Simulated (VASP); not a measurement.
Output of a VASP run:

File OUTCAR:
```
 ion  position               nearest neighbor table
   1  0.000  0.000  0.000-   2 3.04   2 3.04   2 3.04   2 3.04   2 3.17   2 3.17
   2  0.500  0.500  0.500-   1 3.04   1 3.04   1 3.04   1 3.04   1 3.17   1 3.17
  LATTYP: Found a body centered tetragonal cell.
 ALAT       =     4.3052502806
 C/A-ratio  =     1.4707821049
 Subroutine PRICEL returns:
 Original cell was already a primitive cell.
 Subroutine GETGRP returns: Found 16 space group operations
The static configuration has the point symmetry D_4h.
The dynamic configuration has the point symmetry D_4h.
 Subroutine INISYM returns: Found 16 space group operations
 Subroutine IBZKPT returns following result:
 Found    102 irreducible k-points:

 Following reciprocal coordinates:
            Coordinates               Weight
  0.000000  0.000000  0.000000      1.000000
  0.100000  0.000000  0.000000      8.000000
  0.200000  0.000000  0.000000      8.000000
  0.300000 -0.000000 -0.000000      8.000000
  0.400000  0.000000  0.000000      8.000000
  0.500000 -0.000000 -0.000000      4.000000
  0.100000  0.100000  0.000000      4.000000
  0.200000  0.100000  0.000000     16.000000
  0.300000  0.100000 -0.000000     16.000000
  0.400000  0.100000  0.000000     16.000000
  0.500000  0.100000  0.000000     16.000000
 -0.400000  0.100000  0.000000     16.000000
 -0.300000  0.100000  0.000000     16.000000
 -0.200000  0.100000  0.000000     16.000000
 -0.100000  0.100000  0.000000      8.000000
  0.200000  0.200000  0.000000      4.000000
  0.300000  0.200000  0.000000     16.000000
  0.400000  0.200000  0.000000     16.000000
  0.500000  0.200000  0.000000     16.000000
 -0.400000  0.200000  0.000000     16.000000
 -0.300000  0.200000  0.000000     16.000000
 -0.200000  0.200000  0.000000      8.000000
  0.300000  0.300000  0.000000      4.000000
  0.400000  0.300000  0.000000     16.000000
  0.500000  0.300000  0.000000     16.000000
 -0.400000  0.300000  0.000000     16.000000
 -0.300000  0.300000  0.000000      8.000000
  0.400000  0.400000  0.000000      4.000000
  0.500000  0.400000  0.000000     16.000000
 -0.400000  0.400000 -0.000000      8.000000
  0.500000  0.500000  0.000000      2.000000
  0.000000  0.100000  0.100000      2.000000
  0.200000  0.100000  0.100000      4.000000
  0.300000  0.100000  0.100000      8.000000
  0.400000  0.100000  0.100000      8.000000
  0.500000  0.100000  0.100000      8.000000
 -0.400000  0.100000  0.100000      8.000000
 -0.300000  0.100000  0.100000      8.000000
 -0.200000  0.100000  0.100000      8.000000
 -0.100000  0.100000  0.100000      8.000000
   k-points           NKPTS =    102   k-points in BZ     NKDIM =    102   number of bands    NBANDS=     11
   number of dos      NEDOS =    301   number of ions     NIONS =      2
   total plane-waves  NPLWV =  32768
   dimension x,y,z NGX =    32 NGY =   32 NGZ =   32
   dimension x,y,z NGXF=    64 NGYF=   64 NGZF=   64
   ions per type =               1   1
   PREC   = accura    normal or accurate (medium, high low for compatibility)
   ISTART =      0    job   : 0-new  1-cont  2-samecut
   ICHARG =      2    charge: 1-file 2-atom 10-const
   ISPIN  =      1    spin polarized calculation?
   LNONCOLLINEAR =      F non collinear calculations
   LSORBIT =      F    spin-orbit coupling
   INIWAV =      1    electr: 0-lowe 1-rand  2-diag
   ENCUT  =  480.0 eV  35.28 Ry    5.94 a.u.   7.69  7.85  7.85*2*pi/ulx,y,z
   NELM   =    100;   NELMIN=  2; NELMDL= -5     # of ELM steps
   EDIFF  = 0.1E-06   stopping-criterion for ELM
   LREAL  =      F    real-space projection
   NLSPLINE    = F    spline interpolate recip. space projectors
   LMAXMIX     =    6 max onsite mixed and CHGCAR
   VOSKOWN=      0    Vosko Wilk Nusair interpolation
   EDIFFG = 0.1E-05   stopping-criterion for IOM
   NSW    =      0    number of steps for IOM
   NBLOCK =      1;   KBLOCK =      1    inner block; outer block
...
```

File OSZICAR:
```
       N       E                     dE             d eps       ncg     rms          rms(c)
DAV:   1     0.420715536155E+02    0.42072E+02   -0.61649E+03  2244   0.105E+03
DAV:   2    -0.862344833495E+01   -0.50695E+02   -0.47974E+02  2856   0.209E+02
DAV:   3    -0.111610453068E+02   -0.25376E+01   -0.24885E+01  2909   0.351E+01
DAV:   4    -0.112250308606E+02   -0.63986E-01   -0.63095E-01  3159   0.575E+00
DAV:   5    -0.112265121057E+02   -0.14812E-02   -0.14703E-02  2981   0.650E-01    0.191E+01
DAV:   6    -0.111993142754E+02    0.27198E-01   -0.75072E-02  3099   0.176E+00    0.118E+01
DAV:   7    -0.112041460899E+02   -0.48318E-02   -0.53696E-02  3410   0.175E+00    0.293E-01
DAV:   8    -0.112019566678E+02    0.21894E-02   -0.11557E-02  2697   0.686E-01    0.931E-02
DAV:   9    -0.112019841404E+02   -0.27473E-04   -0.52685E-04  2799   0.192E-01    0.785E-02
DAV:  10    -0.112019838525E+02    0.28788E-06   -0.12101E-05  2790   0.282E-02    0.213E-02
DAV:  11    -0.112019840732E+02   -0.22072E-06   -0.13834E-06  2908   0.111E-02    0.103E-02
DAV:  12    -0.112019838003E+02    0.27295E-06   -0.17374E-07  1988   0.292E-03    0.438E-03
DAV:  13    -0.112019836498E+02    0.15048E-06   -0.11084E-07  2147   0.267E-03    0.156E-03
DAV:  14    -0.112019836749E+02   -0.25144E-07   -0.98313E-09  1581   0.988E-04
   1 F= -.11201984E+02 E0= -.11201904E+02  d E =-.239235E-03
```

OUTCAR:
```
------------------------ aborting loop because EDIFF is reached ----------------------------------------
  FORCE on cell =-STRESS in cart. coord.  units (eV):
  Direction    XX          YY          ZZ          XY          YZ          ZX
  --------------------------------------------------------------------------------------
  Total       -2.1265774     -0.1860714     -0.1860714      0.0000000      0.0000000      0.0000000
  in kB      -58.0601604     -5.0801506     -5.0801506      0.0000000      0.0000000      0.0000000
  external PRESSURE =     -22.7401538 kB  Pullay stress =       0.0000000 kB
  volume of cell :       58.68
      direct lattice vectors                 reciprocal lattice vectors
     0.000000000  3.044271668  3.044271668    -0.157925863  0.164242898  0.164242898
     3.166042535  0.000000000  3.044271668     0.157925863 -0.164242898  0.164242898
     3.166042535  3.044271668  0.000000000     0.157925863  0.164242898 -0.164242898
  FREE ENERGIE OF THE ION-ELECTRON SYSTEM (eV)
  ---------------------------------------------------
  free  energy   TOTEN  =       -11.2019836749 eV

  energy  without entropy=      -11.2017444401  energy(sigma->0) =      -11.20190393
```
(Selected blocks of OUTCAR.)

File POSCAR:
```
TbTe
1
    0.0000000000     3.0442716681     3.0442716681
    3.1660425348     0.0000000000     3.0442716681
    3.1660425348     3.0442716681     0.0000000000
Tb Te
1 1
Direct
  0.0000000000   0.0000000000   0.0000000000
  0.5000000000   0.5000000000   0.5000000000
```

**Question.** Write an INCAR and KPOINTS that could have produced this output.

**Answer.** One answer among several that fit: the input of the run itself, PBEsol GGA, plane waves, VASP's PBE PAW potentials (set 64).

### INCAR
```
ALGO  =  Normal
EDIFF  =  1E-7
ENCUT  =  480
GGA  =  PS
ISIF  =  2
ISMEAR  =  1
LASPH  =  .TRUE.
LCHARG  =  .FALSE.
LMAXMIX  =  6
LREAL  =  .FALSE.
LWAVE  =  .FALSE.
NELM  =  100
PREC  =  Accurate
SIGMA  =  0.1
SYSTEM  =  TbTe
```

**KPOINTS**
```
Automatic mesh
0
gamma
 10 10 10
0 0 0
```

POTCAR, in this order: Tb_3 Te (PBE.64 set). Program: vasp_std.

The 4f electrons are frozen in the core of the lanthanide potential, so 4f levels, which can set the real gap, and their magnetism are missing.

The structure comes from a computed database's TbTe entry (Fm-3m); how it stands against other phases isn't given here. This cell was strained or had an atom moved on purpose. The electron count is odd and the run is not spin-polarised, which forces a metal. VASP warned that the highest band is occupied, so more bands are needed.
